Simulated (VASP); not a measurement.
# TiB16N16 in VASP: notebook

One slab, TiB16N16, is run at these levels: PBEsol; tasks: single point.

All numbers are computed with VASP 6.6.1; they aren't measurements. Logs are shortened: lines on timing, memory, paths and dates and some standing lists are left out, and cuts for length are marked.

## 1. The slab as given

The cell holds a slab with vacuum, 33 atoms: a = 10.040 Å, b = 10.040 Å, c = 12.000 Å, α = 90.00°, β = 90.00°, γ = 120.00°.

The cell was built by a generator and needn't be a form met in nature.

## 2. Single point, PBEsol, collinear spin, typed start

INCAR

```
  PREC = Accurate
  ENCUT = 520
  EDIFF = 1E-6
  ISMEAR = -1
  SIGMA = 0.02
  LREAL = Auto
  LASPH = T
  NELM = 150
  ALGO = Normal
  ISIF = 2
  LWAVE = F
  LCHARG = T
  ISPIN = 2
  MAGMOM = 0 0 0 0 0 0 0 0 0 0 0 0 0 0 0 0 0 0 0 0 0 0 0 0 0 0 0 0 0 0 0 0 1
  LORBIT = 11
  LMAXMIX = 4
  GGA = PS
  LELF = T
  LVHAR = T
  NBANDS = 96
```

KPOINTS

```
Automatic mesh
0
Gamma
  1 1 1
```

POSCAR

```
TiB16N16
1.0
   10.0400000000      0.0000000000      0.0000000000
   -5.0200000000      8.6948950000      0.0000000000
    0.0000000000      0.0000000000     12.0000000000
B N Ti
16 16 1
Direct
    0.0024318783      0.0029475958      0.0863353150
    0.0044961114      0.2549720892      0.0844940523
    0.0024310901      0.5049555589      0.0859995015
    0.0018703224      0.7536656052      0.0858266703
    0.2517102465      0.0035126889      0.0858012103
    0.2523779435      0.2538977018      0.0829064703
    0.2523785724      0.5039467493      0.0828916714
    0.2517026984      0.7536667215      0.0858440743
    0.5004254992      0.0029497250      0.0863570727
    0.5014251700      0.2538987747      0.0828961919
    0.5017653291      0.5036224834      0.0819129231
    0.5014357212      0.7530081021      0.0833110755
    0.7504174318      0.0009158789      0.0850226325
    0.7503859387      0.2549821965      0.0844636814
    0.7514775608      0.5039508004      0.0828655590
    0.7514819693      0.7530084379      0.0832962403
    0.1684636837      0.0869071257      0.0852593601
    0.1702538777      0.3378610216      0.0812285503
    0.1684547480      0.5870237254      0.0851372445
    0.1684280912      0.8369485457      0.0862900797
    0.4183536630      0.0869069509      0.0852642698
    0.4184740619      0.3370424508      0.0821898934
    0.4184749531      0.5869114193      0.0823703698
    0.4183477045      0.8369171477      0.0855145221
    0.6686093613      0.0870528365      0.0863595021
    0.6675121938      0.3378627502      0.0811929316
    0.6683442466      0.5869120201      0.0823535810
    0.6675282749      0.8351488856      0.0819350482
    0.9183522655      0.0870466493      0.0863431809
    0.9183343949      0.3367653543      0.0859161327
    0.9184760850      0.5870232135      0.0851125469
    0.9184767667      0.8369141275      0.0854880051
    0.8356410449      0.1714851661      0.2459860402
```

Potentials or basis: VASP PAW PBE potentials, release 64 (B, N, Ti_sv).

On the command line:

```console
> cat potpaw_PBE.64/B/POTCAR potpaw_PBE.64/N/POTCAR potpaw_PBE.64/Ti_sv/POTCAR > POTCAR
> mpirun -np 1 vasp_gam > vasp.out
```

OUTCAR:

```text
PREC = Accurate
   ENCUT = 520
   EDIFF = 1E-6
   ISMEAR = -1
   LREAL = Auto
   LASPH = T
   NELM = 150
   ISIF = 2
   ISPIN = 2
   LORBIT = 11
   GGA = PS

 ion  position               nearest neighbor table
   1  0.002  0.003  0.086-  32 1.44  17 1.44  29 1.46
   2  0.004  0.255  0.084-  18 1.44  29 1.46  30 1.46  33 2.43
   3  0.002  0.505  0.086-  31 1.44  19 1.44  30 1.46
   4  0.002  0.754  0.086-  20 1.45  32 1.45  31 1.45
   5  0.252  0.004  0.086-  20 1.45  17 1.45  21 1.45
   6  0.252  0.254  0.083-  22 1.44  18 1.44  17 1.45
   7  0.252  0.504  0.083-  23 1.44  18 1.44  19 1.45
   8  0.252  0.754  0.086-  20 1.45  24 1.45  19 1.45
   9  0.500  0.003  0.086-  21 1.44  24 1.44  25 1.46
  10  0.501  0.254  0.083-  22 1.44  26 1.44  21 1.45
  11  0.502  0.504  0.082-  27 1.45  22 1.45  23 1.45
  12  0.501  0.753  0.083-  23 1.44  28 1.44  24 1.45
  13  0.750  0.001  0.085-  28 1.44  29 1.46  25 1.46  33 2.44
  14  0.750  0.255  0.084-  26 1.44  25 1.46  30 1.46  33 2.43
  15  0.751  0.504  0.083-  27 1.44  26 1.44  31 1.45
  16  0.751  0.753  0.083-  27 1.44  28 1.44  32 1.45
  17  0.168  0.087  0.085-   1 1.44   5 1.45   6 1.45
  18  0.170  0.338  0.081-   2 1.44   7 1.44   6 1.44
  19  0.168  0.587  0.085-   3 1.44   8 1.45   7 1.45
  20  0.168  0.837  0.086-   8 1.45   4 1.45   5 1.45
[... 11 lines left out ...]
  32  0.918  0.837  0.085-   1 1.44   4 1.45  16 1.45
  33  0.836  0.171  0.246-  14 2.43   2 2.43  13 2.44

  LATTYP: Found a hexagonal cell.
 ALAT       =    10.0400000000
 C/A-ratio  =     1.1952191235

  Lattice vectors:

 A1 = (  10.0400000000,   0.0000000000,   0.0000000000)
 A2 = (  -5.0200000000,   8.6948950000,   0.0000000000)
 A3 = (   0.0000000000,   0.0000000000,  12.0000000000)

Analysis of symmetry for initial positions (statically):
=====================================================================
 Subroutine PRICEL returns:
 Original cell was already a primitive cell.

 Routine SETGRP: Setting up the symmetry group for a
 hexagonal supercell.

 Subroutine GETGRP returns: Found  1 space group operations
 (whereof  1 operations were pure point group operations)
 out of a pool of 24 trial point group operations.

The static configuration has the point symmetry C_1 .

Analysis of symmetry for dynamics (positions and initial velocities):
=====================================================================
 Subroutine PRICEL returns:
 Original cell was already a primitive cell.

 Routine SETGRP: Setting up the symmetry group for a
 hexagonal supercell.

 Subroutine GETGRP returns: Found  1 space group operations
 (whereof  1 operations were pure point group operations)
 out of a pool of 24 trial point group operations.

The dynamic configuration has the point symmetry C_1 .

Analysis of structural, dynamic, and magnetic symmetry:
=====================================================================
 Subroutine PRICEL returns:
 Original cell was already a primitive cell.

 Routine SETGRP: Setting up the symmetry group for a
 hexagonal supercell.

 Subroutine GETGRP returns: Found  1 space group operations
 (whereof  1 operations were pure point group operations)
 out of a pool of 24 trial point group operations.

The overall configuration has the point symmetry C_1 .

 Subroutine INISYM returns: Found  1 space group operations
 (whereof  1 operations are pure point group operations),
 and found     1 'primitive' translations

----------------------------------------------------------------------------------------

                                     Primitive cell

  volume of cell :    1047.5609

  direct lattice vectors                    reciprocal lattice vectors
    10.040000000  0.000000000  0.000000000     0.099601594  0.057505007  0.000000000
    -5.020000000  8.694895000  0.000000000     0.000000000  0.115010014  0.000000000
     0.000000000  0.000000000 12.000000000     0.000000000  0.000000000  0.083333333

[... 102 lines left out ...]
  0.000000  0.000000  0.000000      1.000000
   k-points           NKPTS =      1   k-points in BZ     NKDIM =      1   number of bands    NBANDS=     96
   number of dos      NEDOS =    301   number of ions     NIONS =     33
   total plane-waves  NPLWV = 576000
   dimension x,y,z NGX =    80 NGY =   80 NGZ =   90
   dimension x,y,z NGXF=   160 NGYF=  160 NGZF=  180
   ions per type =              16  16   1
   NGX,Y,Z   is equivalent  to a cutoff of  13.25, 13.25, 12.47 a.u.
   NGXF,Y,Z  is equivalent  to a cutoff of  26.49, 26.49, 24.94 a.u.
 SYSTEM =  unknown system
   PREC   = accura    normal or accurate (medium, high low for compatibility)
   ISTART =      0    job   : 0-new  1-cont  2-samecut
   ICHARG =      2    charge: 1-file 2-atom 10-const
   ISPIN  =      2    spin polarized calculation?
   LNONCOLLINEAR =      F non collinear calculations
   LSORBIT =      F    spin-orbit coupling
   LASPH  =      T    aspherical Exc in radial PAW
   ENCUT  =  520.0 eV  38.22 Ry    6.18 a.u.  18.67 18.67 22.31*2*pi/ulx,y,z
   NELM   =    150;   NELMIN=  2; NELMDL= -5     # of ELM steps
   EDIFF  = 0.1E-05   stopping-criterion for ELM
   LREAL  =      T    real-space projection
   EDIFFG = 0.1E-04   stopping-criterion for IOM
   NSW    =      0    number of steps for IOM
   IBRION =     -1    ionic relax: 0-MD 1-quasi-New 2-CG
   NFREE  =      0    steps in history (QN), initial steepest desc. (CG)
   ISIF   =      2    stress and relaxation
   ISYM   =      2    0-nonsym 1-usesym 2-fastsym
   POTIM  = 0.5000    time-step for ionic-motion
   TEBEG  =    0.0;   TEEND  =   0.0 temperature during run
   PSTRESS=    0.0 pullay stress
   NELECT =     140.0000    total number of electrons
   NUPDOWN=      -1.0000    fix difference up-down
   EMIN   =  10.00;   EMAX   =-10.00  energy-range for DOS
   EFERMI =   0.00;   METHOD = LEGACY
   ISMEAR =    -1;   SIGMA  =   0.02  broadening in eV -4-tet -1-fermi 0-gaus
   EFERMI_NEDOS =   21; number of points for ismear=-14 and -15
   IALGO  =     38    algorithm
   IMIX   =      4    mixing-type and parameters
     AMIX     =   0.40;   BMIX     =  1.00
     AMIX_MAG =   1.60;   BMIX_MAG =  1.00
  volume/ion in A,a.u.               =      31.74       214.22
  Fermi-wavevector in a.u.,A,eV,Ry     =   0.836998  1.581697  9.531774  0.700566
  Thomas-Fermi vector in A             =   1.950815
   LORBIT       =     11    0 simple, 1 ext, 2 COOP (PROOUT), +10 PAW based schemes
   GGA     = PS    functional components
   LHFCALC =     F    Hartree Fock is set to
   AEXX    =    0.0000 exact exchange contribution
   IVDW    =     0    specifies the selected vdW correction
   LEPSILON=     F    determine dielectric tensor
   LRPA    =     F    only Hartree local field effects (RPA)
 spin polarized calculation
  energy-cutoff  :      520.00
  volume of cell :     1047.56
 maximum number of plane-waves:     14138
 NGX is ok and might be reduce to    80
   NGX = 37   NGY = 37   NGZ = 45

 number of electron     140.0000018 magnetization       2.0000019

 Free energy of the ion-electron system (eV)
  ---------------------------------------------------
  ext. energy  EPLUGINS =         0.00000000
  ---------------------------------------------------
  free energy    TOTEN  =      -295.47077686 eV

  energy without entropy =     -295.47077391  energy(sigma->0) =     -295.47077538

 E-fermi :  -0.2719     XC(G=0):  -3.9660

 val. band max:       -0.5142940396   @ k =   0.0000   0.0000   0.0000
 cond. band min:      -0.0242689980   @ k =   0.0000   0.0000   0.0000
 fundamental gap:      0.4900250416
 Fermi energy:        -0.2719369921

 spin component 1

 k-point     1 :       0.0000    0.0000    0.0000
  band No.  band energies     occupation
      1     -58.3994      1.00000
      2     -34.9768      1.00000
      3     -34.7692      1.00000
      4     -34.7689      1.00000
      5     -21.4619      1.00000
      6     -20.4815      1.00000
[... 74 lines left out ...]
     81       1.8902      0.00000
     82       1.9325      0.00000
 Fermi energy:        -0.2719369921

 spin component 2

 k-point     1 :       0.0000    0.0000    0.0000
  band No.  band energies     occupation
      1     -56.7059      1.00000
      2     -33.4049      1.00000
      3     -33.0188      1.00000
      4     -33.0165      1.00000
      5     -21.4386      1.00000
      6     -20.4516      1.00000
[... 74 lines left out ...]
     81       1.9407      0.00000
     82       1.9795      0.00000
 [bands above 82 left out]

------------------------ aborting loop because EDIFF is reached ----------------------------------------

  FORCE on cell =-STRESS in cart. coord.  units (eV):
  Direction    XX          YY          ZZ          XY          YZ          ZX
  --------------------------------------------------------------------------------------
  -------------------------------------------------------------------------------------
  Total       -2.2128603     -2.2240404     -0.7834876     -0.0019663     -0.0186515      0.0014077
  in kB       -3.3844280     -3.4015272     -1.1982940     -0.0030074     -0.0285263      0.0021529
  external PRESSURE =      -2.6614164 kB  Pullay stress =       0.0000000 kB

 VOLUME and BASIS-vectors are now :
 -----------------------------------------------------------------------------
  energy-cutoff  :      520.00
  volume of cell :     1047.56
      direct lattice vectors                 reciprocal lattice vectors
    10.040000000  0.000000000  0.000000000     0.099601594  0.057505007  0.000000000
    -5.020000000  8.694895000  0.000000000     0.000000000  0.115010014  0.000000000
     0.000000000  0.000000000 12.000000000     0.000000000  0.000000000  0.083333333

 POSITION                                       TOTAL-FORCE (eV/Angst)
 -----------------------------------------------------------------------------------
      0.00962      0.02563      1.03602         0.080335     -0.045582      0.122905
     -1.23482      2.21696      1.01393         0.114825      0.069049     -0.061629
     -2.51047      4.39054      1.03199         0.000183      0.090485      0.122711
     -3.76462      6.55304      1.02992         0.016077      0.008937     -0.006349
      2.50954      0.03054      1.02961         0.000529     -0.020770     -0.002976
      1.25931      2.20761      0.99488         0.004154      0.001231      0.007389
[... 25 lines left out ...]
      5.02020      7.27688      1.02586        -0.014399      0.034481     -0.031959
      7.52898      1.49105      2.95183         0.001262     -0.007164     -0.207366
 -----------------------------------------------------------------------------------
    total drift:                                0.000725      0.014828     -0.005980

  FREE ENERGIE OF THE ION-ELECTRON SYSTEM (eV)
  ---------------------------------------------------
  free  energy   TOTEN  =      -295.4707768613 eV

  energy  without entropy=     -295.4707739076  energy(sigma->0) =     -295.47077538

 total charge

# of ion       s       p       d       tot
------------------------------------------
    1        0.735   1.416   0.000   2.152
    2        0.729   1.446   0.000   2.175
    3        0.735   1.416   0.000   2.152
    4        0.736   1.423   0.000   2.160
    5        0.736   1.423   0.000   2.160
    6        0.737   1.427   0.000   2.165
[... 25 lines left out ...]
   32        1.217   2.784   0.000   4.001
   33        2.169   6.000   2.050  10.219
--------------------------------------------------
tot         33.416  73.348   2.050 108.814

 magnetization (x)

# of ion       s       p       d       tot
------------------------------------------
    1        0.001   0.001   0.000   0.002
    2        0.003   0.045   0.000   0.048
    3        0.001   0.001   0.000   0.002
    4        0.000   0.001   0.000   0.001
    5        0.000   0.001   0.000   0.001
    6        0.000   0.004   0.000   0.004
[... 25 lines left out ...]
   32       -0.000   0.003   0.000   0.003
   33       -0.051  -0.006   1.842   1.784
--------------------------------------------------
tot         -0.050   0.186   1.842   1.978
```

It took 12 min on 1 thread of Intel Xeon Platinum 8488C (Sapphire Rapids), shared host; peak memory 1.5 GiB.

Results:

| Quantity | Value |
| --- | --- |
| Free energy | -295.4708 eV |
| Largest force | 0.265 eV/Å |
| Band gap on the k mesh | 0.49 eV, direct |
| Net moment | 2.00 μB per cell |
| Site moments | B +0.00, +0.05; N +0.00, +0.01, -0.00, -0.01; Ti +1.78 μB |
| Valence electrons inside the program's atomic spheres | B 2.15, 2.17, 2.16; N 4.00, 4.01, 3.98; Ti 10.22 |

Forces in eV/Å, atoms in the order of the input:
```
B    0.080 -0.046  0.123
B    0.115  0.069 -0.062
B    0.000  0.090  0.123
B    0.016  0.009 -0.006
B    0.001 -0.021 -0.003
B    0.004  0.001  0.007
B   -0.001  0.008  0.011
B   -0.015  0.009 -0.006
B   -0.079 -0.046  0.122
B   -0.004  0.001  0.007
B    0.000  0.000  0.023
B   -0.005 -0.003  0.007
B   -0.002 -0.137 -0.056
B   -0.115  0.067 -0.062
B    0.001  0.007  0.010
B    0.004 -0.004  0.006
N   -0.036 -0.007 -0.031
N   -0.052 -0.032 -0.011
N   -0.019 -0.028 -0.030
N    0.000  0.001  0.007
N    0.035 -0.006 -0.031
N    0.000 -0.011 -0.006
N   -0.007  0.005 -0.006
N    0.014  0.033 -0.032
N    0.221  0.130  0.065
N    0.052 -0.031 -0.010
N    0.007  0.005 -0.006
N    0.001  0.059 -0.017
N   -0.221  0.131  0.066
N    0.000 -0.255  0.068
N    0.019 -0.027 -0.030
N   -0.014  0.034 -0.032
Ti   0.001 -0.007 -0.207
```

Levels at points of the mesh, in eV from the valence-band top:
Spin up:
| k point | band 68 | band 69 | band 70 | band 71 | band 72 | band 73 | band 74 | band 75 |
| --- | --- | --- | --- | --- | --- | --- | --- | --- |
| (0.00, 0.00, 0.00) | -4.18 | -0.80 | -0.80 | -0.71 | 0.49 | 0.56 | 0.57 | 1.48 |
Spin down:
```tsv
k point	band 66	band 67	band 68	band 69	band 70	band 71	band 72	band 73
(0.00, 0.00, 0.00)	-4.17	-4.17	-4.16	0.00	0.53	0.53	0.95	1.11
```

Caveat: the PAW data sets were made with another functional, which shifts forces and pressure a little.

## 3. Single point, PBEsol, collinear spin, typed start

INCAR

```
PREC = Accurate
ENCUT = 520
EDIFF = 1E-6
ISMEAR = -1
SIGMA = 0.02
LREAL = Auto
LASPH = T
NELM = 150
ALGO = Normal
ISIF = 2
LWAVE = F
LCHARG = F
ISPIN = 2
MAGMOM = 0 0 0 0 0 0 0 0 0 0 0 0 0 0 0 0 0 0 0 0 0 0 0 0 0 0 0 0 0 0 0 0 1
LORBIT = 11
LMAXMIX = 4
GGA = PS
NBANDS = 96
```

KPOINTS

```
regular mesh
0
Gamma
  1 1 1
```

POSCAR

```
TiB16N16
1.0
   10.0400000000      0.0000000000      0.0000000000
   -5.0200000000      8.6948950000      0.0000000000
    0.0000000000      0.0000000000     12.0000000000
B N Ti
16 16 1
Direct
    0.0000000000      0.0000000000      0.0833333000
    0.0000000000      0.2500000000      0.0833333000
    0.0000000000      0.5000000000      0.0833333000
    0.0000000000      0.7500000000      0.0833333000
    0.2500000000      0.0000000000      0.0833333000
    0.2500000000      0.2500000000      0.0833333000
    0.2500000000      0.5000000000      0.0833333000
    0.2500000000      0.7500000000      0.0833333000
    0.5000000000      0.0000000000      0.0833333000
    0.5000000000      0.2500000000      0.0833333000
    0.5000000000      0.5000000000      0.0833333000
    0.5000000000      0.7500000000      0.0833333000
    0.7500000000      0.0000000000      0.0833333000
    0.7500000000      0.2500000000      0.0833333000
    0.7500000000      0.5000000000      0.0833333000
    0.7500000000      0.7500000000      0.0833333000
    0.1666667000      0.0833333000      0.0833333000
    0.1666667000      0.3333333000      0.0833333000
    0.1666667000      0.5833333000      0.0833333000
    0.1666667000      0.8333333000      0.0833333000
    0.4166667000      0.0833333000      0.0833333000
    0.4166667000      0.3333333000      0.0833333000
    0.4166667000      0.5833333000      0.0833333000
    0.4166667000      0.8333333000      0.0833333000
    0.6666667000      0.0833333000      0.0833333000
    0.6666667000      0.3333333000      0.0833333000
    0.6666667000      0.5833333000      0.0833333000
    0.6666667000      0.8333333000      0.0833333000
    0.9166667000      0.0833333000      0.0833333000
    0.9166667000      0.3333333000      0.0833333000
    0.9166667000      0.5833333000      0.0833333000
    0.9166667000      0.8333333000      0.0833333000
    0.8920717000      0.2872977000      0.2775000000
```

Potentials or basis: VASP PAW PBE potentials, release 64 (B, N, Ti_sv).

On the command line:

```console
> cat potpaw_PBE.64/B/POTCAR potpaw_PBE.64/N/POTCAR potpaw_PBE.64/Ti_sv/POTCAR > POTCAR
> mpirun -np 1 vasp_gam > vasp.out
```

Wall time 13 min (1 thread of Intel Xeon Platinum 8488C (Sapphire Rapids), shared host); peak memory 1.5 GiB.

Results (log left out):

```yaml
Free_energy: -294.9929 eV
Largest_force: 0.886 eV/Å
Band_gap_on_the_k_mesh: 0.23 eV, direct
Net_moment: 2.01 μB per cell
Site_moments: B +0.00, +0.02, +0.01, -0.00; N +0.00, +0.01, -0.00, +0.02, -0.01; Ti +1.50 μB
Valence_electrons_inside_the_program's_atomic_spheres: B 2.16, 2.17, 2.18; N 4.00, 4.01; Ti 10.14
```

Forces on the atoms (eV/Å):
```
B    0.118 -0.074  0.008
B    0.729 -0.329  0.381
B    0.002  0.829  0.243
B    0.007  0.105  0.024
B   -0.001  0.002  0.025
B    0.082 -0.037  0.024
B    0.138  0.043 -0.029
B   -0.007  0.103  0.024
B   -0.117 -0.075  0.006
B   -0.085 -0.038  0.023
B    0.000 -0.012  0.026
B   -0.004 -0.006  0.031
B    0.000 -0.233 -0.074
B   -0.727 -0.332  0.376
B   -0.141  0.046 -0.031
B    0.003 -0.006  0.031
N   -0.039  0.009 -0.013
N   -0.044  0.101 -0.151
N   -0.065 -0.138 -0.080
N    0.000 -0.040 -0.021
N    0.039  0.011 -0.013
N    0.001 -0.013 -0.006
N   -0.047 -0.019 -0.015
N   -0.010  0.012 -0.002
N    0.113 -0.087 -0.198
N    0.038  0.107 -0.153
N    0.048 -0.019 -0.015
N    0.000  0.065 -0.015
N   -0.115 -0.078 -0.192
N   -0.003 -0.011  0.239
N    0.063 -0.138 -0.080
N    0.010  0.012 -0.003
Ti   0.013  0.239 -0.369
```

Levels at points of the mesh, in eV from the valence-band top:
Spin up:
```csv
k point,band 68,band 69,band 70,band 71,band 72,band 73,band 74,band 75
"(0.00, 0.00, 0.00)",-3.65,-0.47,-0.39,-0.27,0.23,0.30,0.83,1.79
```
Spin down:
```
           k point  band 67  band 68  band 69  band 70  band 71  band 72
(0.00, 0.00, 0.00)    -3.65    -3.64     0.00     0.83     1.07     1.13
```

Caveat: the PAW data sets were made with another functional, which shifts forces and pressure a little. As with any semilocal functional, this PBEsol gap is likely too small.

(Part 1 of 3 ends here.)
